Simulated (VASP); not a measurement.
AlRu (space group Pm-3m): the measured cell of entry 1527371 of the Crystallography Open Database is

```yaml
crystal:
  lattice:
    - [2.99160, 0.00000, 0.00000]
    - [0.00000, 2.99160, 0.00000]
    - [0.00000, 0.00000, 2.99160]
  atoms:
    - { symbol: Ru, position: [0.50000, 0.50000, 0.50000] }
    - { symbol: Al, position: [0.00000, 0.00000, 0.00000] }
```

Calculation: SCAN meta-GGA, VASP's PBE PAW potentials (set 64) (plane waves; VASP 6.6.1). Settings: 400 eV cut-off, 14×14×14 Γ-centred mesh, tetrahedra with Blöchl corrections, potentials Ru_pv Al.

The calculation is for a static lattice at zero pressure; the measurement, whose temperature isn't given here, holds thermal and zero-point expansion. The entry's conditions were not checked, so it may have been measured under pressure.

Task: How far does the relaxed conventional cell lie from the measured one?

Result: 
|  | measured | computed | difference |
|---|---|---|---|
| a (Å) | 2.992 | 2.967 | -0.8 % |
| V (Å³/atom) | 13.39 | 13.06 | -2.4 % |

The structure comes from a measured AlRu entry (Pm-3m) of the Crystallography Open Database, whose conditions weren't checked. It was relaxed first. Symmetry was kept, so distortions that lower it aren't found. The electron count is odd and the run is not spin-polarised, which forces a metal.
